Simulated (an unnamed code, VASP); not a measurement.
# Cross-check of W2C between VASP and the unnamed code

One calculation is typed for both programs; each brings its own data sets. How far apart do they land? The cell is taken from a series of runs on this material, whose earlier steps may have relaxed, scaled, displaced or heated it; both programs get it as it stands.

Method: plane waves, with VASP 6.6.1 beside it; PBE, in the unnamed code.

### 1. The starting structure

The cell holds 3 atoms: 1 C and 2 W. Cell: a = 2.816 Å, b = 2.816 Å, c = 28.600 Å, α = 90.0°, β = 90.0°, γ = 120.0°. Vacuum lies along c.

### 2. The unnamed code: zone-centre phonons, PBE

The unnamed code runs on its PAW soft_1 files.

Second derivatives magnify differences that forces hide, and they need a tight electronic threshold.

input.yaml reads:

```yaml
crystal:
  lattice:
    - [2.8164497571, 0.0, 0.0]
    - [-1.4082248786, 2.4391170382, 0.0]
    - [0.0, 0.0, 28.6]
  atoms:
    - { symbol: C, position: [0.0, 0.0, 0.3496503497] }
    - { symbol: W, position: [0.3333333333, 0.6666666667, 0.3972100659] }
    - { symbol: W, position: [0.6666666667, 0.3333333333, 0.3020906335] }
  periodic: [true, true, false]
kpoints:
  mp_grid: { grid: [18, 18, 1] }
hamiltonian:
  xc: pbe
  pseudopotentials: { kind: paw, paw: { folder: soft_1 } }
scf:
  occupations: { method: methfessel_paxton, width: 0.2 }
output:
  eigenvalues: true
phonons:
  method: dfpt
```

On the command line:

```
dft run input.yaml --threads 4 --pin off --max-ram 16384MiB --backend cpu --events-out ev --progress --plain --runs-dir out
```

Numbers of over 12 decimals in the logs are rounded to 6 here.

What it wrote:

```text
Warning: crystal.symmetry: narrowed to the stabiliser of the run's FFT grids — unitary ops 12 → 6. A phonons.method: dfpt run fills in the rows of the dynamical matrix that it does not solve by its symmetry operations, which is exact only for operations that map its FFT grids onto themselves: filled in by any other, the frequencies could depend on the order in which like atoms are typed, or, by more than the grids' own error, on where the crystal sits among the grids' points. Excluded: 6 operations. The run can therefore solve more perturbations, solve them on more k-points, or both, and cost more. [rest of the remark cut]
Engine: dft, aarch64-unknown-linux-gnu
Pseudopotentials: kind: paw
Pseudopotential: C, paw, valence charge 4, recommended cutoff 420 eV (normal), soft_1/C.paw
Pseudopotential: W, paw, valence charge 14, recommended cutoff 420 eV (normal), soft_1/W.paw
Functional definition: PBE
  parameter kappa = 0.804
  parameter beta = 0.066725
  exchange = pbe_x(kappa = kappa, mu = beta*pi^2/3)
  correlation = pbe_c(beta = beta)
Crystal: 3 atoms, lattice volume = 196.472 Å³
Basis set: ecut = 420 eV, 3899 PW (Γ), exchange–correlation on 40×40×384 points (8 copies of the dense FFT grid, shifted against one another)
Bands: 20, of which v1, the nominal top of the filled ones, is band 16 counted from 1 (15 counted from 0)
Symmetry: 12 space group operations
k-points: 91 of 324 (irreducible under 2 space group operations, time reversal used)
Non-local potential: C, projectors of the file, l = 0: 2, l = 1: 2, l = 2: 1
Non-local potential: W, projectors of the file, l = 0: 3, l = 1: 2, l = 2: 2, l = 3: 1
PAW form: soft (Blöchl's): semilocal exchange-correlation on the pseudo side does not see the compensation charge
PAW one-centre angular grid: C, 110 points (default); XC on 64 Gauss nodes
PAW one-centre angular grid: W, 590 points (default); XC on 64 Gauss nodes
Initial density: superposition of atomic densities (neutral atoms: chi_scale 0, normalization atom)
Initial wavefunctions: pseudopotential atomic-orbital guess
Functional: x = pbe(κ = 0.804, μ = 0.219515), c = pbe(β = 0.066725)
SCF iter   1: F=—  HF=-21022.435923 eV  |F-HF|=—  |Δ(HF+E_count)|=         —  Δρ=5.55e-2  dr2=1.36e1  ethr=3.10e-3  ⟨swp⟩=12.3  Hψ=33757  notcnv=0
automatic band count: the SCF goes on with 24 bands, as 20 were too few: they end inside the smearing window of the response
preconditioner: auto → LDOS  [metal: Δε(μ)=0.081 eV  Ē_g=9.569 eV  σ=0.200 eV  W_gap=0.32  n_scr=18 (ndim 8)  ℏωp=10.6 eV  f_vac=0.734  D(μ)=1.09/eV (n_scr^D=8)  β→1.0]
SCF iter   2: F=—  HF=-21027.391071 eV  |F-HF|=—  |Δ(HF+E_count)|=    4.96e0  S|Δr|=    0.00e0  Δρ=8.67e-2  dr2=4.34e1  ethr=3.10e-3  ⟨swp⟩=5.5  Hψ=7614  notcnv=0  defer=226  recentre
SCF iter   3: F=—  HF=-21019.811792 eV  |F-HF|=—  |Δ(HF+E_count)|=    7.58e0  S|Δr|=    0.00e0  Δρ=1.27e-2  dr2=9.05e-1  ethr=3.10e-3  ⟨swp⟩=5.4  Hψ=8172  notcnv=0  defer=180
SCF iter   4: F=—  HF=-21019.658448 eV  |F-HF|=—  |Δ(HF+E_count)|=   1.53e-1  S|Δr|=    0.00e0  Δρ=2.91e-3  dr2=1.25e-2  ethr=2.83e-3  ⟨swp⟩=3.1  Hψ=4121  notcnv=0  defer=235
SCF iter   5: F=—  HF=-21019.664825 eV  |F-HF|=—  |Δ(HF+E_count)|=   6.38e-3  S|Δr|=    0.00e0  Δρ=1.10e-3  dr2=2.88e-3  ethr=3.89e-5  ⟨swp⟩=3.9  Hψ=5515  notcnv=0  defer=230
SCF iter   6: F=—  HF=-21019.664307 eV  |F-HF|=—  |Δ(HF+E_count)|=   5.17e-4  S|Δr|=    0.00e0  Δρ=3.54e-4  dr2=1.82e-4  ethr=8.99e-6  ⟨swp⟩=4.1  Hψ=4558  notcnv=0  defer=230
SCF iter   7: F=—  HF=-21019.664401 eV  |F-HF|=—  |Δ(HF+E_count)|=   9.38e-5  S|Δr|=    0.00e0  Δρ=1.15e-4  dr2=2.88e-5  ethr=5.68e-7  ⟨swp⟩=3.6  Hψ=4509  notcnv=0  defer=230
SCF iter   8: F=—  HF=-21019.664392 eV  |F-HF|=—  |Δ(HF+E_count)|=   8.89e-6  S|Δr|=    0.00e0  Δρ=2.47e-5  dr2=1.24e-6  ethr=9.01e-8  ⟨swp⟩=3.6  Hψ=4448  notcnv=0  defer=230
SCF iter   9: F=—  HF=-21019.664517 eV  |F-HF|=—  |Δ(HF+E_count)|=   1.25e-4  S|Δr|=    0.00e0  Δρ=7.79e-6  dr2=7.49e-8  ethr=3.87e-9  ⟨swp⟩=3.5  Hψ=4305  notcnv=0  defer=230
SCF iter  10: F=—  HF=-21019.664517 eV  |F-HF|=—  |Δ(HF+E_count)|=   3.02e-8  S|Δr|=    0.00e0  Δρ=1.12e-6  dr2=3.79e-9  ethr=2.34e-10  ⟨swp⟩=4.1  Hψ=5198  notcnv=0  defer=230
SCF iter  11: F=—  HF=-21019.664517 eV  |F-HF|=—  |Δ(HF+E_count)|=   5.41e-9  S|Δr|=    0.00e0  Δρ=1.71e-7  dr2=4.94e-11  ethr=1.18e-11  ⟨swp⟩=4.0  Hψ=4605  notcnv=0  defer=230
SCF iter  12: F=-21019.664517 eV  HF=-21019.664517 eV  |F-HF|=3.64e-11  |Δ(HF+E_count)|=  7.68e-10  S|Δr|=    0.00e0  Δρ=3.99e-8  dr2=6.35e-12  ethr=1.00e-12  ⟨swp⟩=26.5  Hψ=23598  notcnv=0
SCF 1 converged in 12 iterations: F = -21019.664517 eV  dr2 = 6.35e-12
  greatest PAW one-centre occupation: 0.999 electrons in one spin orbital (limit 2), on the W atom at site 2 (counted from 0), in its partial waves of l = 0
DFPT response loops at Γ: preconditioner auto → none (partly filled bands, converged f_vac=0.740); β = 0.50; Broyden in place of MSR1
SCF converged after 12 iterations
Stability not checked: this state was not tested for a lower state beside it, because cold or Methfessel-Paxton smearing, or corrected tetrahedra, fill the levels in a way that the test cannot read (fill_not_monotonic; see scf.lower_state_search)
Free energy (F): -21019.664517 eV
Harris-Foulkes:  -21019.664517 eV  (|F-HF|=3.64e-11)
Internal energy: -21019.661916 eV  (E = F + TS)
E sigma→0 (E₀):  -21019.663867 eV
Entropy (-TS):   -0.002601 eV (-0.867 meV/atom)
Fermi energy:    -5.136375 eV
Step filling:    the computed levels leave a gap of 0.0000 eV = 0.0 smearing widths at the electron count; against every level under it full and every level over it empty, smearing changes F+E_penalty+E_count by -2.851 meV and its σ→0 estimate by -2.201 meV
--- Per-component energies (eV) ---
  E_band       = -996.633991
  E_kinetic    = 931.359020
  E_local      = -76604.729034  (includes V_loc(G=0)·N_el)
  E_nonlocal   = -26.782095
  E_hartree    = 37777.562740
  E_xc         = -581.407594
  E_vxc        = -519.301289  (∫ρ·V_xc dr)
  E_paw        = -17255.582821  (= ΣΔE_a)
  E_vpaw       = -332.306668  (= ΣTr[D̂ρ^β])
  E_aug_tail   = 0.000309  (compensation charges beyond the density's cutoff)
  E_ewald      = 34739.917559
  E_smearing   = -0.002601  (= −TS)
  E_closure    = -0.000000  (closes the sum)
  Σ components = -21019.664517   (vs F -21019.664517, Δ=0.00e0)
--- Band table (eV; the first three rows and the last of 91) ---
  k-point 0: bands = [... 12 lower, -8.7690, -6.2404, -6.1527, -5.9212, -5.9212, -3.5781, -3.5781, -3.5161, ... 4 higher]
  k-point 1: bands = [... 12 lower, -8.7468, -6.3096, -6.1294, -6.0780, -5.8069, -4.1825, -3.8715, -3.5286, ... 4 higher]
  k-point 2: bands = [... 12 lower, -8.7000, -6.6294, -6.5168, -5.9496, -5.4689, -4.5045, -4.0907, -3.5505, ... 4 higher]
  k-point 90: bands = [... 12 lower, -7.6235, -6.7926, -6.5914, -5.9215, -4.3571, -3.3272, -2.1386, -0.7584, ... 4 higher]
--- Phonons (Γ-DFPT): 6 representative perturbations + reference, on 91 of 324 k-points (Σ response iterations 32) ---
  ASR residual: 2.990e-5 → 0.000e0 eV/Å²; symmetrization residual: 1.095e-5 eV/Å²
  The last average, over the group as it would stand without the narrowing to the FFT grids, took up to 8.276e-7 eV/Å² of the zone centre's force constants
  ASR residual per site (eV/Å²): 2.99e-5 1.96e-5 1.95e-5
  Γ frequencies (cm⁻¹): 0.00 0.00 0.00 101.37 101.37 175.32 573.61 573.61 732.01
  non-analytic LO–TO correction: not included (Born effective charges unavailable; polar crystals: no LO–TO splitting at Γ)
```

Wall time 73 s (4 threads of Arm Neoverse V2, shared host); peak memory 1.4 GiB.

(Part 1 of 2 ends here.)

[Lines on the potential files, build, host, timing and source positions are cut from VASP's logs without a mark.]

[Logs are printed without paths, hosts, clocks, repeated set-up lines and the standing remarks that a program may print on its own settings, such as how far it seeks lower states.]

[Hosts, paths, dates, database ids (printed as entryN), source tags and the programs' standing remarks are cut or masked in the printed files.]

[VASP runs that did not converge can be left out without a line of their own.]
